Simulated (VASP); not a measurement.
A run of VASP 6.6.1 is set up as follows.

File INCAR:

```
PREC     = Accurate       # precision mode
ENCUT    = 520            # plane-wave cutoff, eV
EDIFF    = 1E-6           # SCF threshold, eV
ISMEAR   = 0              # smearing method
SIGMA    = 0.01           # smearing width, eV
LREAL    = F              # projectors in reciprocal space
LASPH    = T              # aspherical terms in the spheres
NELM     = 60             # most SCF steps
ALGO     = Normal         # electronic algorithm
ISIF     = 2              # what is computed and relaxed
LWAVE    = F              # write WAVECAR
LCHARG   = F              # write CHGCAR
GGA      = MK             # functional
LUSE_VDW = T            
AGGAC    = 0.0          
PARAM1   = 0.1234       
PARAM2   = 0.711357     
ZAB_VDW  = -1.8867      
LOPTICS  = T              # frequency-dependent dielectric function
NBANDS   = 64             # bands
NEDOS    = 2000           # points of the DOS
CSHIFT   = 0.1
```

File KPOINTS:

```
Automatic mesh
0
Gamma
  7 7 7
```

The input POSCAR:

```
Li3NbP2
1.0
    4.6945470000      0.0457140000     -0.0250760000
   -2.3076790000      4.1736000000     -0.0300780000
   -0.0211030000     -0.0414130000      4.0424960000
Li Nb P
3 1 2
Cartesian
   -1.1643910000      2.0660935000      2.0062090000
    2.3367220000      0.0021505000      2.0087100000
    1.1828825000      2.0889505000      1.9936710000
    0.0000000000      0.0000000000      0.0000000000
    0.0263729926      2.7976517596     -0.0284106833
    2.3604950074      1.4216622404     -0.0267433167
```

Potentials or basis: VASP PAW PBE potentials, release 64 (Li_sv, Nb_sv, P).

The run is started by

```sh
$ cat potpaw_PBE.64/Li_sv/POTCAR potpaw_PBE.64/Nb_sv/POTCAR potpaw_PBE.64/P/POTCAR > POTCAR
$ mpirun -np 1 vasp_std > vasp.out
```

Q: Predict the largest force.

A: 0.069 eV/Å.

Q: Predict the band gap on the k mesh.

A: None (metal or under the smearing width).

Forces on the atoms (eV/Å):
```
Li   0.000  0.000  0.000
Li   0.000  0.000  0.000
Li   0.000  0.000  0.000
Nb   0.000  0.000  0.000
P   -0.016  0.067  0.000
P    0.016 -0.067  0.000
```

Caveat: spectra need much finer meshes, so this one isn't converged; independent-particle spectra lack excitons; the intraband (Drude) part of a metal's response may be missing; the PAW data sets were made with another functional, which shifts forces and pressure a little.

Cost: the VASP run behind this (6 atoms in its input) took 16 min of wall time on one MPI rank of Intel Xeon Platinum 8488C (Sapphire Rapids). The host was shared, so the time is rough.
